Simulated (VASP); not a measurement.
A convergence study with VASP on C (graphite): a few settings are varied, all else stays as given below, so the limit is that of these other settings. The cell's lengths are 1 % over those of the tabulated start and one atom is moved, so it is off equilibrium.

```
C
1.0
    1.24230    -2.15173     0.00000
    1.24230     2.15173     0.00000
    0.00000     0.00000     6.77710
C
4
Direct
  0.00000   0.00000   0.25000
  0.00000   0.00000   0.75000
  0.33333   0.66667   0.25000
  0.69106   0.35772   0.75000
```

All values below come from PBE GGA, VASP's PBE PAW potentials (set 64) (plane waves; VASP 6.6.1). The last row used: ADDGRID = .TRUE., 600 eV cut-off, 16×16×5 Γ-centred mesh, first-order Methfessel-Paxton smearing of 0.10 eV, potentials C.

```csv
setting,E (eV/atom),pressure (GPa),largest force (eV/Å),plane waves
"ADDGRID = unset, ENCUT = 300, PREC = Low",-9.2339,-19.66,3.223,445
"ADDGRID = unset, ENCUT = 300, PREC = Normal",-9.2337,-19.66,3.225,445
"ADDGRID = .TRUE., ENCUT = 300, PREC = Normal",-9.2337,-19.66,3.224,445
"ADDGRID = .TRUE., ENCUT = 300, PREC = Accurate",-9.2331,-19.63,3.224,445
"ADDGRID = unset, ENCUT = 400, PREC = Low",-9.1952,-5.95,3.103,667
"ADDGRID = unset, ENCUT = 400, PREC = Normal",-9.1950,-5.95,3.106,667
"ADDGRID = .TRUE., ENCUT = 400, PREC = Normal",-9.1950,-5.95,3.105,667
"ADDGRID = .TRUE., ENCUT = 400, PREC = Accurate",[?],[?],3.106,667
"ADDGRID = unset, ENCUT = 500, PREC = Low",-9.1870,-3.72,3.091,939
"ADDGRID = unset, ENCUT = 500, PREC = Normal",-9.1868,-3.72,3.092,939
"ADDGRID = .TRUE., ENCUT = 500, PREC = Normal",-9.1868,-3.72,3.092,939
"ADDGRID = .TRUE., ENCUT = 500, PREC = Accurate",-9.1868,-3.72,3.092,939
"ADDGRID = unset, ENCUT = 600, PREC = Low",-9.1892,-4.17,3.093,1238
"ADDGRID = unset, ENCUT = 600, PREC = Normal",-9.1889,-4.17,3.095,1238
"ADDGRID = .TRUE., ENCUT = 600, PREC = Normal",-9.1889,-4.17,3.095,1238
"ADDGRID = .TRUE., ENCUT = 600, PREC = Accurate",-9.1889,-4.17,3.095,1238
```

### Question
What belongs in the gaps?

### Answer

- ADDGRID = .TRUE., ENCUT = 400, PREC = Accurate, E (eV/atom): -9.1940
- ADDGRID = .TRUE., ENCUT = 400, PREC = Accurate, pressure (GPa): -5.99

Left out are rungs that failed or repeat a setting and relaxations that didn't move; long series are thinned to 24 rows.

The compound is C in the graphite structure. The cell was not relaxed at this level, forces remain on its atoms.
